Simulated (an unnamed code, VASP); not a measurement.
## Pt (Pt(110)-(1x2) missing row) in two plane-wave programs

Wanted: the spread between two codes on one cell, functional and k mesh.

Calculated with the unnamed code; plane waves, with VASP 6.6.1 beside it; band structure at PBE with D3(BJ).

## Step 1: The structure

The cell holds 9 atoms: 9 Pt. Cell: a = 7.840 Å, b = 2.772 Å, c = 22.544 Å, α = 90.0°, β = 90.0°, γ = 90.0°. Vacuum lies along c.

## Step 2: unnamed code: band structure, PBE with D3(BJ)

The unnamed code runs on its default PAW (the set named soft_2) files.

Levels along a path test the potential and the projectors away from the mesh points.

File input.yaml:

```yaml
crystal:
  lattice:
    - [7.84, 0.0, 0.0]
    - [0.0, 2.7718585823, 0.0]
    - [0.0, 0.0, 22.5437171645]
  atoms:
    - { symbol: Pt, position: [0.0, 0.0, 0.3798171348] }
    - { symbol: Pt, position: [0.5, 0.0, 0.3804115758] }
    - { symbol: Pt, position: [0.2558267346, 0.5, 0.4352910208] }
    - { symbol: Pt, position: [0.7441732654, 0.5, 0.4352910208] }
    - { symbol: Pt, position: [0.0, 0.0, 0.4963186718] }
    - { symbol: Pt, position: [0.5, 0.0, 0.5075351042] }
    - { symbol: Pt, position: [0.2562360861, 0.5, 0.564121885] }
    - { symbol: Pt, position: [0.7437639139, 0.5, 0.564121885] }
    - { symbol: Pt, position: [0.0, 0.0, 0.6141368863] }
hamiltonian:
  xc: pbe
  pseudopotentials: { kind: paw }
  dispersion: d3bj
kpoints:
  mp_grid: { grid: [4, 10, 1] }
  band_path:
    path:
      - [0.0, 0.0, 0.0]
      - [-0.07692, 0.0, 0.0]
      - [-0.15385, 0.0, 0.0]
      - [-0.26923, 0.0, 0.0]
      - [-0.34615, 0.0, 0.0]
      - [-0.42308, 0.0, 0.0]
      - [-0.5, 0.0, 0.0]
      - [-0.5, -0.07692, 0.0]
      - [-0.5, -0.19231, 0.0]
      - [-0.5, -0.26923, 0.0]
      - [-0.5, -0.34615, 0.0]
      - [-0.5, -0.46154, 0.0]
      - [-0.5, -0.5, 0.0]
      - [-0.42308, -0.5, 0.0]
      - [-0.30769, -0.5, 0.0]
      - [-0.23077, -0.5, 0.0]
      - [-0.11538, -0.5, 0.0]
      - [-0.03846, -0.5, 0.0]
      - [0.0, -0.5, 0.0]
      - [0.0, -0.38462, 0.0]
      - [0.0, -0.30769, 0.0]
      - [0.0, -0.23077, 0.0]
      - [0.0, -0.11538, 0.0]
      - [0.0, -0.03846, 0.0]
      - [-0.03846, -0.03846, 0.0]
      - [-0.11538, -0.11538, 0.0]
      - [-0.19231, -0.19231, 0.0]
      - [-0.30769, -0.30769, 0.0]
      - [-0.38462, -0.38462, 0.0]
      - [-0.5, -0.5, 0.0]
    npoints: 1
scf:
  occupations: { method: fermi_dirac, width: 0.1 }
  n_extra_bands: 10
efield:
  axis: 3
  dipole_correction: true
  ramp_width: 0.04
output:
  forces: true
  eigenvalues: true
```

On the command line:

```console
> dft run input.yaml --threads 4 --pin off --max-ram 9216MiB --backend cpu --events-out ev --progress --plain --runs-dir out
```

Numbers of over 12 decimals in the logs are rounded to 6 here.

Output:

```text
scf.n_extra_bands = 10 over 81 filled bands (N_el = 162.0): the run solves 91 bands
Engine: dft, aarch64-unknown-linux-gnu
Pseudopotentials: kind: paw
Pseudopotential: Pt, paw, valence charge 18, recommended cutoff 420 eV (normal), Pt.paw
Functional definition: PBE
  parameter kappa = 0.804
  parameter beta = 0.066725
  exchange = pbe_x(kappa = kappa, mu = beta*pi^2/3)
  correlation = pbe_c(beta = beta)
Crystal: 9 atoms, lattice volume = 489.906 Å³
Basis set: ecut = 420 eV, 9561 PW (Γ), exchange–correlation on 108×40×320 points (8 copies of the dense FFT grid, shifted against one another)
Bands: 91, of which v1, the nominal top of the filled ones, is band 81 counted from 1 (80 counted from 0)
Symmetry: 4 space group operations
Space group: Pmm2 (ITA 25), of the structure as read, at distance tolerance 7.9e-5 Å
k-points: 18 of 40
Non-local potential: Pt, projectors of the file, l = 0: 3, l = 1: 2, l = 2: 2, l = 3: 1
PAW form: soft (Blöchl's): semilocal exchange-correlation on the pseudo side does not see the compensation charge
PAW one-centre angular grid: Pt, 590 points (default); XC on 64 Gauss nodes
Initial density: superposition of atomic densities (neutral atoms: chi_scale 0, normalization atom), corrected by the library's trained network
Initial wavefunctions: pseudopotential atomic-orbital guess
Functional: x = pbe(κ = 0.804, μ = 0.219515), c = pbe(β = 0.066725)
SCF iter   1: F=—  HF=-112706.903832 eV  |F-HF|=—  |Δ(HF+E_count)|=         —  Δρ=5.57e-3  dr2=2.85e-1  ethr=1.77e-3  p=-0.014 e·Å  D=-5.28e-3 V/Å  ΔV_dip=0.12 eV  dr2_dipole=9.80e-3  V_vac-E_F(+/−)=5.22/5.10 eV  ⟨swp⟩=7.6  Hψ=6905  notcnv=0  defer=3
efield: sawtooth ramp at fractional position 0.9770 (placed from the atoms, in the widest stretch of the axis that holds none; the zero of the levels goes with the place), width 0.0400; the density the first Hamiltonian is built on has a dipole p = -0.014 e·Å; the dipole correction subtracts the counter field D = -5.28e-3 V/Å, which shifts the + side's vacuum level by +0.12 eV against the − side's; the planar-averaged density in the ramp window peaks in size at 3.1e-6 e/Å³
preconditioner: auto → LDOS  [metal: Δε(μ)=0.026 eV  Ē_g=5.166 eV  σ=0.100 eV  W_gap=0.06  n_scr=70 (ndim 8)  ℏωp=15.9 eV  f_vac=0.648  D(μ)=14.04/eV (n_scr^D=70)  β→1.0]
SCF iter   2: F=—  HF=-112706.903195 eV  |F-HF|=—  |Δ(HF+E_count)|=   6.38e-4  Δρ=2.69e-3  dr2=4.29e-2  ethr=1.76e-4  p=-0.008 e·Å  D=-2.92e-3 V/Å  ΔV_dip=0.07 eV  dr2_dipole=9.60e-4  V_vac-E_F(+/−)=5.30/5.24 eV  ⟨swp⟩=2.3  Hψ=2942  notcnv=0  defer=7
SCF iter   3: F=—  HF=-112706.900288 eV  |F-HF|=—  |Δ(HF+E_count)|=   2.91e-3  Δρ=1.37e-3  dr2=2.61e-2  ethr=2.65e-5  p=-0.014 e·Å  D=-5.29e-3 V/Å  ΔV_dip=0.12 eV  dr2_dipole=1.37e-5  V_vac-E_F(+/−)=5.31/5.19 eV  ⟨swp⟩=2.1  Hψ=2685  notcnv=0  defer=7
SCF iter   4: F=—  HF=-112706.896588 eV  |F-HF|=—  |Δ(HF+E_count)|=   3.70e-3  Δρ=4.96e-4  dr2=2.09e-3  ethr=1.61e-5  p=-0.012 e·Å  D=-4.35e-3 V/Å  ΔV_dip=0.10 eV  dr2_dipole=7.93e-5  V_vac-E_F(+/−)=5.33/5.23 eV  ⟨swp⟩=2.0  Hψ=2447  notcnv=0  defer=7
SCF iter   5: F=—  HF=-112706.896369 eV  |F-HF|=—  |Δ(HF+E_count)|=   2.19e-4  Δρ=1.84e-4  dr2=5.66e-4  ethr=1.29e-6  p=-0.012 e·Å  D=-4.51e-3 V/Å  ΔV_dip=0.10 eV  dr2_dipole=1.99e-5  V_vac-E_F(+/−)=5.33/5.22 eV  ⟨swp⟩=2.9  Hψ=2946  notcnv=0  defer=7
SCF iter   6: F=—  HF=-112706.896390 eV  |F-HF|=—  |Δ(HF+E_count)|=   2.16e-5  Δρ=6.96e-5  dr2=6.92e-5  ethr=3.50e-7  p=-0.012 e·Å  D=-4.53e-3 V/Å  ΔV_dip=0.10 eV  dr2_dipole=1.74e-9  V_vac-E_F(+/−)=5.33/5.22 eV  ⟨swp⟩=1.1  Hψ=1707  notcnv=0  defer=7
SCF iter   7: F=—  HF=-112706.896324 eV  |F-HF|=—  |Δ(HF+E_count)|=   6.60e-5  Δρ=3.12e-5  dr2=1.20e-5  ethr=4.27e-8  p=-0.012 e·Å  D=-4.54e-3 V/Å  ΔV_dip=0.10 eV  dr2_dipole=2.02e-7  V_vac-E_F(+/−)=5.33/5.22 eV  ⟨swp⟩=2.0  Hψ=2259  notcnv=0  defer=7
SCF iter   8: F=—  HF=-112706.896328 eV  |F-HF|=—  |Δ(HF+E_count)|=   4.27e-6  Δρ=1.16e-5  dr2=2.01e-6  ethr=7.43e-9  p=-0.012 e·Å  D=-4.54e-3 V/Å  ΔV_dip=0.10 eV  dr2_dipole=5.76e-9  V_vac-E_F(+/−)=5.33/5.22 eV  ⟨swp⟩=2.3  Hψ=2436  notcnv=0  defer=7
SCF iter   9: F=—  HF=-112706.896329 eV  |F-HF|=—  |Δ(HF+E_count)|=   2.56e-7  Δρ=4.37e-6  dr2=2.11e-7  ethr=1.24e-9  p=-0.012 e·Å  D=-4.55e-3 V/Å  ΔV_dip=0.10 eV  dr2_dipole=9.48e-9  V_vac-E_F(+/−)=5.33/5.22 eV  ⟨swp⟩=2.1  Hψ=2290  notcnv=0  defer=6
SCF iter  10: F=-112706.896329 eV  HF=-112706.896329 eV  |F-HF|=2.30e-8  |Δ(HF+E_count)|=   2.30e-7  Δρ=1.63e-6  dr2=4.29e-8  ethr=6.17e-11  p=-0.012 e·Å  D=-4.55e-3 V/Å  ΔV_dip=0.10 eV  dr2_dipole=5.42e-10  V_vac-E_F(+/−)=5.33/5.22 eV  ⟨swp⟩=9.3  Hψ=7047  notcnv=0
SCF 1 converged in 10 iterations: F = -112706.896329 eV  dr2 = 4.29e-8
  greatest PAW one-centre occupation: 1.000 electrons in one spin orbital (limit 2), on the Pt atom at site 5 (counted from 0), in its partial waves of l = 0
NSCF: frozen V_eff on 30 k-points
efield: sawtooth ramp at fractional position 0.9770 (kept from the solve that this one continues, or follows in the run), width 0.0400; the density the first Hamiltonian is built on has a dipole p = -0.012 e·Å; the dipole correction subtracts the counter field D = -4.55e-3 V/Å, which shifts the + side's vacuum level by +0.10 eV against the − side's; the planar-averaged density in the ramp window peaks in size at 2.4e-6 e/Å³
SCF converged after 10 iterations
Free energy (F): -112706.896329 eV
Harris-Foulkes:  -112706.896329 eV  (|F-HF|=2.30e-8)
Internal energy: -112706.414811 eV  (E = F + TS)
E sigma→0 (E₀):  -112706.655570 eV
Entropy (-TS):   -0.481517 eV (-53.502 meV/atom)
Fermi energy:    2.610499 eV
Dipole field:    D = -0.004529 V/Å  (p = -0.012262 e·Å, saw-weighted, corrected)
Work function:   Φ+ = 5.3261 eV   Φ− = 5.2240 eV
Levels:          The Fermi level and band energies are counted from a zero that moves with the ramp; work functions are not
--- Per-component energies (eV) ---
  E_band       = -4448.885132
  E_kinetic    = 5731.579671
  E_local      = -228025.000360  (includes V_loc(G=0)·N_el)
  E_nonlocal   = 1802.751143
  E_hartree    = 110678.156634
  E_xc         = -2348.357417
  E_vxc        = -2714.598969  (∫ρ·V_xc dr)
  E_paw        = -85087.691519  (= ΣΔE_a)
  E_vpaw       = -2599.765591  (= ΣTr[D̂ρ^β])
  E_aug_tail   = 0.001760  (compensation charges beyond the density's cutoff)
  E_efield     = 0.000028  (sawtooth field / dipole correction)
  E_vefield    = -0.175919  (∫n·V_field dr)
  E_ewald      = 84546.497820
  E_disp       = -4.352573  (pairwise vdW)
  E_smearing   = -0.481517  (= −TS)
  E_closure    = 0.000000  (closes the sum)
  Σ components = -112706.896329   (vs F -112706.896329, Δ=0.00e0)
--- Forces (eV/Å), atoms counted from 1 ---
  atom   1  Pt     0.00000000     0.00000000    -0.03148800
  atom   2  Pt     0.00000000     0.00000000    -0.03669699
  atom   3  Pt    -0.00322327     0.00000000     0.00298408
  atom   4  Pt     0.00322327     0.00000000     0.00298408
  atom   5  Pt     0.00000000     0.00000000     0.01587627
  atom   6  Pt     0.00000000     0.00000000    -0.03292390
  atom   7  Pt     0.02692799     0.00000000     0.02066136
  atom   8  Pt    -0.02692799     0.00000000     0.02066136
  atom   9  Pt     0.00000000     0.00000000     0.03797023
  max |Σ_I F_I| component: 2.85e-5 eV/Å
--- Band table (eV; the first three rows and the last of 18) ---
  k-point 0: bands = [... 77 lower, 2.1328, 2.1905, 2.3201, 2.5085, 2.5247, 2.5836, 2.6622, 2.7610, ... 6 higher]
  k-point 1: bands = [... 77 lower, 1.8896, 2.0637, 2.1726, 2.2607, 2.2889, 2.4716, 2.6472, 2.8643, ... 6 higher]
  k-point 2: bands = [... 77 lower, 1.9361, 1.9559, 2.0891, 2.2912, 2.4695, 2.6989, 2.7590, 3.0641, ... 6 higher]
  k-point 17: bands = [... 77 lower, 2.7684, 2.9263, 2.9880, 3.0037, 4.5738, 4.7226, 4.8079, 4.8731, ... 6 higher]
```

Run time: 49 s. Hardware: 4 threads of Arm Neoverse V1, shared host; peak memory 1.7 GiB; 3.2 min of CPU time.

Reading the cycles: dr2 is the Hartree energy of the density residual (eV), the measure of convergence; HF is the Harris–Foulkes estimate of the energy, which meets the free energy F at convergence.

(Part 1 of 2 ends here.)

[Lines on the potential files, build, host, timing and source positions are cut from VASP's logs without a mark.]

[Logs are printed without paths, hosts, clocks, repeated set-up lines and the standing remarks that a program may print on its own settings, such as how far it seeks lower states.]

[Hosts, paths, dates, database ids (printed as entryN), source tags and the programs' standing remarks are cut or masked in the printed files.]
